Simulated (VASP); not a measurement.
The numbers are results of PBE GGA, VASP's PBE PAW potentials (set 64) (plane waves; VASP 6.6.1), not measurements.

VASP input:

### INCAR
```
SYSTEM = GdScO3
PREC = Accurate; ENCUT = 400; LREAL = Auto
LASPH = T
EDIFF = 1E-6; NELM = 100; ALGO = Normal
LMAXMIX = 6
ISMEAR = 0; SIGMA = 0.05
GGA = PE
ISPIN = 2
ISIF = 2
LWAVE = F; LCHARG = F; LORBIT = 11
```

KPOINTS:
```
Automatic mesh
0
Gamma
3 2 3
0 0 0
```

POSCAR:
```
GdScO3
5.756780
  1.0000000000   0.0000000000   0.0000000000
  0.0000000000   1.3831621149   0.0000000000
  0.0000000000   0.0000000000   0.9537067597
Gd Sc O
4 4 12
Cartesian
  0.0603400000   1.0373715862   0.9357198502
  0.9396600000   0.3457905287   0.0179869095
  0.4396600000   0.3457905287   0.4588664704
  0.5603400000   1.0373715862   0.4948402893
  0.5000000000   0.6915810575   0.0000000000
  0.0000000000   0.6915810575   0.4768533798
  0.0000000000   0.0000000000   0.4768533798
  0.5000000000   0.0000000000   0.0000000000
  0.3038500000   0.7815142582   0.6614623973
  0.6961500000   0.6016478568   0.2922443624
  0.1961500000   0.6016478568   0.1846090175
  0.8038500000   0.7815142582   0.7690977422
  0.8038500000   1.2932289142   0.7690977422
  0.1961500000   0.0899332007   0.1846090175
  0.6961500000   0.0899332007   0.2922443624
  0.3038500000   1.2932289142   0.6614623973
  0.5516600000   0.3457905287   0.8357236964
  0.4483400000   1.0373715862   0.1179830632
  0.9483400000   1.0373715862   0.3588703166
  0.0516600000   0.3457905287   0.5948364431
```

POTCAR, in this order: Gd Sc_sv O (PBE.64 set). Program: vasp_std. The INCAR's line for the spin-polarised start is left out here.

Output of the run:

File OUTCAR:
```
 ion  position               nearest neighbor table
   1  0.060  0.750  0.981-  19 2.26  13 2.30  12 2.30  18 2.37   9 2.57  16 2.57   5 3.22   8 3.22
                             7 3.33   6 3.33   6 3.49   7 3.49
   2  0.940  0.250  0.019-  20 2.26  14 2.30  11 2.30  17 2.37  10 2.57  15 2.57   5 3.22   8 3.22
                             7 3.33   6 3.33   6 3.49   7 3.49
   3  0.440  0.250  0.481-  17 2.26  15 2.30  10 2.30  20 2.37  14 2.57  11 2.57   6 3.22   7 3.22
                             5 3.33   8 3.33   5 3.49   8 3.49
   4  0.560  0.750  0.519-  18 2.26  16 2.30   9 2.30  19 2.37  13 2.57  12 2.57   6 3.22   7 3.22
                             5 3.33   8 3.33   5 3.49   8 3.49
   5  0.500  0.500  0.000-   9 2.09  10 2.09  11 2.11  12 2.11  17 2.12  18 2.12   1 3.22   2 3.22
                             3 3.33   4 3.33   4 3.49   3 3.49
   6  0.000  0.500  0.500-  11 2.09  12 2.09   9 2.11  10 2.11  19 2.12  20 2.12   3 3.22   4 3.22
                             1 3.33   2 3.33   2 3.49   1 3.49
   7  0.000  0.000  0.500-  13 2.09  14 2.09  15 2.11  16 2.11  19 2.12  20 2.12   3 3.22   4 3.22
                             1 3.33   2 3.33   2 3.49   1 3.49
   8  0.500  0.000  0.000-  15 2.09  16 2.09  13 2.11  14 2.11  17 2.12  18 2.12   1 3.22   2 3.22
                             3 3.33   4 3.33   4 3.49   3 3.49
   9  0.304  0.565  0.694-   5 2.09   6 2.11   4 2.30   1 2.57
  10  0.696  0.435  0.306-   5 2.09   6 2.11   3 2.30   2 2.57
  11  0.196  0.435  0.194-   6 2.09   5 2.11   2 2.30   3 2.57
  12  0.804  0.565  0.806-   6 2.09   5 2.11   1 2.30   4 2.57
  13  0.804  0.935  0.806-   7 2.09   8 2.11   1 2.30   4 2.57
  14  0.196  0.065  0.194-   7 2.09   8 2.11   2 2.30   3 2.57
  15  0.696  0.065  0.306-   8 2.09   7 2.11   3 2.30   2 2.57
  16  0.304  0.935  0.694-   8 2.09   7 2.11   4 2.30   1 2.57
  17  0.552  0.250  0.876-   5 2.12   8 2.12   3 2.26   2 2.37
  18  0.448  0.750  0.124-   5 2.12   8 2.12   4 2.26   1 2.37
  19  0.948  0.750  0.376-   6 2.12   7 2.12   1 2.26   4 2.37
  20  0.052  0.250  0.624-   6 2.12   7 2.12   2 2.26   3 2.37
  LATTYP: Found a simple orthorhombic cell.
 ALAT       =     5.4902800000
 B/A-ratio  =     1.0485403295
 C/A-ratio  =     1.4503012597
 Subroutine PRICEL returns:
 Original cell was already a primitive cell.
 Subroutine GETGRP returns: Found  8 space group operations
The static configuration has the point symmetry S_2 .
 The point group associated with its full space group is D_2h.
The dynamic configuration has the point symmetry S_2 .
The overall configuration has the point symmetry S_2 .
 Subroutine INISYM returns: Found  8 space group operations
 Subroutine IBZKPT returns following result:
 Found      8 irreducible k-points:

 Following reciprocal coordinates:
            Coordinates               Weight
  0.000000  0.000000  0.000000      1.000000
  0.333333  0.000000  0.000000      2.000000
  0.000000  0.500000  0.000000      1.000000
  0.333333  0.500000  0.000000      2.000000
  0.000000  0.000000  0.333333      2.000000
  0.333333  0.000000  0.333333      4.000000
  0.000000  0.500000  0.333333      2.000000
  0.333333  0.500000  0.333333      4.000000
   k-points           NKPTS =      8   k-points in BZ     NKDIM =      8   number of bands    NBANDS=    126
   number of dos      NEDOS =    301   number of ions     NIONS =     20
   total plane-waves  NPLWV =  77760
   dimension x,y,z NGX =    40 NGY =   54 NGZ =   36
   dimension x,y,z NGXF=    80 NGYF=  108 NGZF=   72
   ions per type =               4   4  12
   PREC   = accura    normal or accurate (medium, high low for compatibility)
   ISTART =      0    job   : 0-new  1-cont  2-samecut
   ICHARG =      2    charge: 1-file 2-atom 10-const
   ISPIN  =      2    spin polarized calculation?
   LNONCOLLINEAR =      F non collinear calculations
   LSORBIT =      F    spin-orbit coupling
   INIWAV =      1    electr: 0-lowe 1-rand  2-diag
   ENCUT  =  400.0 eV  29.40 Ry    5.42 a.u.   9.39 12.98  8.95*2*pi/ulx,y,z
   NELM   =    100;   NELMIN=  2; NELMDL= -5     # of ELM steps
   EDIFF  = 0.1E-05   stopping-criterion for ELM
   LREAL  =      T    real-space projection
   NLSPLINE    = F    spline interpolate recip. space projectors
   LMAXMIX     =    6 max onsite mixed and CHGCAR
   VOSKOWN=      0    Vosko Wilk Nusair interpolation
   EDIFFG = 0.1E-04   stopping-criterion for IOM
...
```

**OSZICAR**
```
       N       E                     dE             d eps       ncg     rms          rms(c)
DAV:   1     0.334290802008E+04    0.33429E+04   -0.48346E+04  6922   0.519E+03
DAV:   2     0.102423081805E+04   -0.23187E+04   -0.20756E+04  6316   0.138E+03
DAV:   3     0.156576884864E+03   -0.86765E+03   -0.72337E+03  5736   0.468E+02
DAV:   4    -0.162691653943E+03   -0.31927E+03   -0.27295E+03  6408   0.213E+02
DAV:   5    -0.215355190331E+03   -0.52664E+02   -0.51900E+02  6824   0.104E+02    0.611E+02
DAV:   6    -0.203330595928E+03    0.12025E+02   -0.19550E+02  7224   0.109E+02    0.453E+02
DAV:   7    -0.200553510870E+03    0.27771E+01   -0.65617E+01  7400   0.972E+01    0.376E+02
DAV:   8    -0.204197384418E+03   -0.36439E+01   -0.17015E+01  7088   0.701E+01    0.726E+01
DAV:   9    -0.201182196678E+03    0.30152E+01   -0.66720E+00  7320   0.508E+01    0.164E+02
DAV:  10    -0.201470394323E+03   -0.28820E+00   -0.40390E+00  7624   0.105E+01    0.430E+01
DAV:  11    -0.201532355233E+03   -0.61961E-01   -0.77348E-01  7656   0.406E+00    0.197E+01
DAV:  12    -0.201555722394E+03   -0.23367E-01   -0.19221E-01  7280   0.305E+00    0.709E+00
DAV:  13    -0.201556801326E+03   -0.10789E-02   -0.13142E-02  7720   0.170E+00    0.222E+00
DAV:  14    -0.201557715598E+03   -0.91427E-03   -0.54181E-03  7752   0.427E-01    0.217E+00
DAV:  15    -0.201558156649E+03   -0.44105E-03   -0.19138E-03  6896   0.817E-01    0.694E-01
DAV:  16    -0.201558218776E+03   -0.62128E-04   -0.47699E-04  7360   0.119E-01    0.115E+00
DAV:  17    -0.201558220760E+03   -0.19833E-05   -0.10542E-04  7192   0.164E-01    0.647E-01
DAV:  18    -0.201558225485E+03   -0.47252E-05   -0.13322E-05  5496   0.109E-01    0.765E-02
DAV:  19    -0.201558230360E+03   -0.48753E-05   -0.18081E-05  5672   0.558E-02    0.445E-02
DAV:  20    -0.201558231940E+03   -0.15796E-05   -0.46477E-06  4032   0.219E-02    0.156E-02
DAV:  21    -0.201558233098E+03   -0.11580E-05   -0.88520E-06  4480   0.137E-02    0.709E-02
DAV:  22    -0.201558233012E+03    0.85285E-07   -0.40684E-07  2760   0.568E-03
   1 F= -.20155823E+03 E0= -.20155823E+03  d E =-.103510E-24  mag=    28.0000
```

File OUTCAR:
```
------------------------ aborting loop because EDIFF is reached ----------------------------------------
  FORCE on cell =-STRESS in cart. coord.  units (eV):
  Direction    XX          YY          ZZ          XY          YZ          ZX
  --------------------------------------------------------------------------------------
  Total       -3.4673851     -3.4534546     -3.7553060      0.0000000      0.0000000      0.0000000
  in kB      -22.0742430    -21.9855578    -23.9072193      0.0000000      0.0000000      0.0000000
  external PRESSURE =     -22.6556734 kB  Pullay stress =       0.0000000 kB
  volume of cell :      251.67
      direct lattice vectors                 reciprocal lattice vectors
     5.756780000  0.000000000  0.000000000     0.173708219  0.000000000  0.000000000
     0.000000000  7.962560000  0.000000000     0.000000000  0.125587751  0.000000000
     0.000000000  0.000000000  5.490280000     0.000000000  0.000000000  0.182140073
  FREE ENERGIE OF THE ION-ELECTRON SYSTEM (eV)
  ---------------------------------------------------
  free  energy   TOTEN  =      -201.5582330123 eV

  energy  without entropy=     -201.5582330123  energy(sigma->0) =     -201.55823301

 total charge

# of ion       s       p       d       f       tot
--------------------------------------------------
    1        2.025   5.650   0.456   7.035  15.166
    2        2.025   5.650   0.456   7.035  15.166
    3        2.025   5.650   0.456   7.035  15.166
    4        2.025   5.650   0.456   7.035  15.166
    5        2.220   6.278   1.073   0.000   9.572
    6        2.220   6.278   1.073   0.000   9.572
    7        2.220   6.278   1.073   0.000   9.572
    8        2.220   6.278   1.073   0.000   9.572
    9        1.585   3.501   0.000   0.000   5.085
   10        1.585   3.501   0.000   0.000   5.085
   11        1.585   3.501   0.000   0.000   5.085
   12        1.585   3.501   0.000   0.000   5.085
   13        1.585   3.501   0.000   0.000   5.085
   14        1.585   3.501   0.000   0.000   5.085
   15        1.585   3.501   0.000   0.000   5.085
   16        1.585   3.501   0.000   0.000   5.085
   17        1.586   3.513   0.000   0.000   5.098
   18        1.586   3.513   0.000   0.000   5.098
   19        1.586   3.513   0.000   0.000   5.098
   20        1.586   3.513   0.000   0.000   5.098
--------------------------------------------------
tot         36.000  89.769   6.115  28.141 160.025

 magnetization (x)

# of ion       s       p       d       f       tot
--------------------------------------------------
    1       -0.007  -0.085   0.040   6.829   6.777
    2       -0.007  -0.085   0.040   6.829   6.777
    3       -0.007  -0.085   0.040   6.829   6.777
    4       -0.007  -0.085   0.040   6.829   6.777
    5        0.000   0.000   0.003   0.000   0.004
    6        0.000   0.000   0.003   0.000   0.004
    7        0.000   0.000   0.003   0.000   0.004
    8        0.000   0.000   0.003   0.000   0.004
    9       -0.000   0.001   0.000   0.000   0.001
   10       -0.000   0.001   0.000   0.000   0.001
   11       -0.000   0.001   0.000   0.000   0.001
   12       -0.000   0.001   0.000   0.000   0.001
   13       -0.000   0.001   0.000   0.000   0.001
   14       -0.000   0.001   0.000   0.000   0.001
   15       -0.000   0.001   0.000   0.000   0.001
   16       -0.000   0.001   0.000   0.000   0.001
   17       -0.001   0.004   0.000   0.000   0.003
   18       -0.001   0.004   0.000   0.000   0.003
   19       -0.001   0.004   0.000   0.000   0.003
   20       -0.001   0.004   0.000   0.000   0.003
--------------------------------------------------
tot         -0.032  -0.318   0.174  27.314  27.139
```
(Selected blocks of OUTCAR.)

File OUTCAR:
```
 val. band max:        2.4801950974   @ k =   0.0000   0.0000   0.0000

 cond. band min:       5.7064588834   @ k =   0.0000   0.0000   0.0000


 Fermi energy:         2.8351274620

 spin component 1

 k-point     1 :       0.0000    0.0000    0.0000
  band No.  band energies     occupation
      1     -44.3987      1.00000
      2     -44.3951      1.00000
      3     -44.3916      1.00000
      4     -44.3884      1.00000
      5     -39.9225      1.00000
      6     -39.9181      1.00000
      7     -39.9055      1.00000
      8     -39.9004      1.00000
      9     -23.2755      1.00000
     10     -23.2571      1.00000
     11     -23.2390      1.00000
     12     -23.2310      1.00000
     13     -23.2263      1.00000
     14     -23.1856      1.00000
     15     -23.1082      1.00000
     16     -23.1011      1.00000
     17     -23.0961      1.00000
     18     -23.0804      1.00000
     19     -23.0702      1.00000
     20     -23.0609      1.00000
     21     -17.8410      1.00000
     22     -17.8138      1.00000
     23     -17.8007      1.00000
     24     -17.7978      1.00000
     25     -17.7690      1.00000
     26     -17.5398      1.00000
     27     -17.4614      1.00000
     28     -17.3841      1.00000
     29     -17.3647      1.00000
     30     -17.3254      1.00000
     31     -17.2975      1.00000
     32     -17.2967      1.00000
     33     -14.0662      1.00000
     34     -13.4702      1.00000
     35     -13.1722      1.00000
     36     -13.1096      1.00000
     37     -13.0356      1.00000
     38     -12.9152      1.00000
     39     -12.9049      1.00000
     40     -12.7985      1.00000
     41     -12.7696      1.00000
     42     -12.6982      1.00000
     43     -12.3447      1.00000
     44     -12.2754      1.00000
     45      -1.4182      1.00000
     46      -0.9789      1.00000
     47      -0.8120      1.00000
     48      -0.7537      1.00000
     49      -0.5263      1.00000
...
```

At this cut-off the stress carries a Pulay error, which pulls relaxed volumes low. The run has a spin-polarised start. Other spin orders were not tried in this run.

The structure comes from a computed database's GdScO3 entry; how it stands against other phases isn't given here. The cell was not relaxed at this level.
